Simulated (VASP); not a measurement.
Level of theory: PBEsol GGA, VASP's PBE PAW potentials (set 64) (plane waves; VASP 6.6.1).

VASP input:

KPOINTS:
```
Automatic mesh
0
Gamma
7 7 6
0 0 0
```

**INCAR**
```
NELM = 100   # most electronic steps
SYSTEM = Li3N
NSW = 30   # most ionic steps
ISMEAR = 0   # Gaussian
IBRION = 2   # conjugate gradients
ENCUT = 520   # plane-wave cut-off (eV)
ALGO = Normal
PREC = Accurate
LASPH = .TRUE.
EDIFFG = -0.01   # ionic stop
SIGMA = 0.05   # width (eV)
ISIF = 4
LREAL = .FALSE.
GGA = PS   # PBEsol
LCHARG = .FALSE.
EDIFF = 1E-7   # SCF stop (eV)
LWAVE = .FALSE.
```

POSCAR:
```
Li3N
1.0
  1.7878012501  -3.0965628640   0.0000000000
  1.7878012501   3.0965628640   0.0000000000
  0.0000000000   0.0000000000   3.8087077144
Li N
3 1
Cart
  1.7878012501   1.0321896857   0.0000000000
  1.7878012501  -1.0321896857   0.0000000000
  0.0000000000   0.0000000000   1.9043538572
  0.0000000000   0.0000000000   0.0000000000
```

POTCAR, in this order: Li_sv N (PBE.64 set). Program: vasp_std.

Question: What will the output report for the number of irreducible k-points (NKPTS), largest plane-wave count, number of space-group operations, FFT grid (NGX, NGY, NGZ)?

Answer: 
The number of irreducible k-points (NKPTS) is 32 and the largest plane-wave count is 1178. The number of space-group operations is 24 and the FFT grid (NGX, NGY, NGZ) is 28 × 28 × 28.

The compound is Li3N in the alpha structure. This cell is one point of a volume scan, at 0.97 of the reference volume.
